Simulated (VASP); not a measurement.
VASP runs on ZrSi2 (space group Cmcm) share one base input (LDA (Ceperley-Alder, Perdew-Zunger), plane waves, VASP's LDA PAW potentials (set 64)) and change the settings named in each case.

**INCAR**
```
SYSTEM = ZrSi2
PREC = Accurate
ENCUT = 300
EDIFF = 1E-6
NELM = 100
ALGO = Normal
LREAL = .FALSE.
LASPH = .TRUE.
ISMEAR = 1
SIGMA = 0.136
LMAXMIX = 4
LWAVE = .FALSE.
LCHARG = .FALSE.
ISIF = 2
```

File KPOINTS:
```
Automatic mesh
0
Gamma
8 8 7
0 0 0
```

File POSCAR:
```
ZrSi2
1
    1.8288480000    -7.3835210000     0.0000000000
    1.8288480000     7.3835210000     0.0000000000
    0.0000000000     0.0000000000     3.6475370000
Zr Si
2 4
Direct
  0.8940900000   0.1059100000   0.7500000000
  0.1059100000   0.8940900000   0.2500000000
  0.4485400000   0.5514600000   0.2500000000
  0.5514600000   0.4485400000   0.7500000000
  0.2502500000   0.7497500000   0.7500000000
  0.7497500000   0.2502500000   0.2500000000
```

POTCAR, in this order: Zr_sv Si (LDA.64 set). Program: vasp_std.

| change | E(σ→0) (eV/atom) | pressure (GPa) | largest force (eV/Å) | −TS (eV) |
|---|---|---|---|---|
| base run | -7.8231 | -2.87 | 0.204 | -0.0014 |
| KPOINTS 1×1×1 Γ-centred mesh | -6.2253 | 14.29 | 5.464 | 0.0104 |
| KPOINTS 2×2×2 Γ-centred mesh | -7.5692 | -1.65 | 0.182 | -0.0220 |
| KPOINTS 3×3×3 Γ-centred mesh | -7.8031 | -2.14 | 0.219 | -0.0042 |
| KPOINTS 4×4×4 Γ-centred mesh | -7.8079 | -2.70 | 0.199 | -0.0081 |
| KPOINTS 5×5×5 Γ-centred mesh | -7.8219 | -2.71 | 0.155 | 0.0028 |
| KPOINTS 6×6×6 Γ-centred mesh | -7.8213 | -2.77 | 0.220 | -0.0016 |
| KPOINTS 9×9×9 Γ-centred mesh | -7.8243 | -2.92 | 0.201 | -0.0006 |
| KPOINTS 10×10×10 Γ-centred mesh | -7.8241 | -2.93 | 0.205 | -0.0004 |
| KPOINTS 12×12×12 Γ-centred mesh | -7.8237 | -2.94 | 0.216 | -0.0007 |
| KPOINTS 15×15×14 Γ-centred mesh | -7.8239 | -2.96 | 0.220 | 0.0003 |
| KPOINTS 18×18×18 Γ-centred mesh | -7.8240 | -2.95 | 0.224 | 0.0002 |
| KPOINTS 23×23×22 Γ-centred mesh | -7.8240 | -2.95 | 0.220 | 0.0001 |
 Energies of different potentials or functionals have different zeros.  At 300 eV the pressure can carry a Pulay error.

Left out are runs that ran out of time, are held back, or changed the cell or the kind of run, fixed moments of cells without a moment, rows past the twelfth, gaps on odd meshes, pressures of charged cells and columns that move by less than the noise.

The structure comes from a computed database's ZrSi2 entry. The cell was not relaxed at this level, forces remain on its atoms, its lattice was scaled by up to 2.5 %.
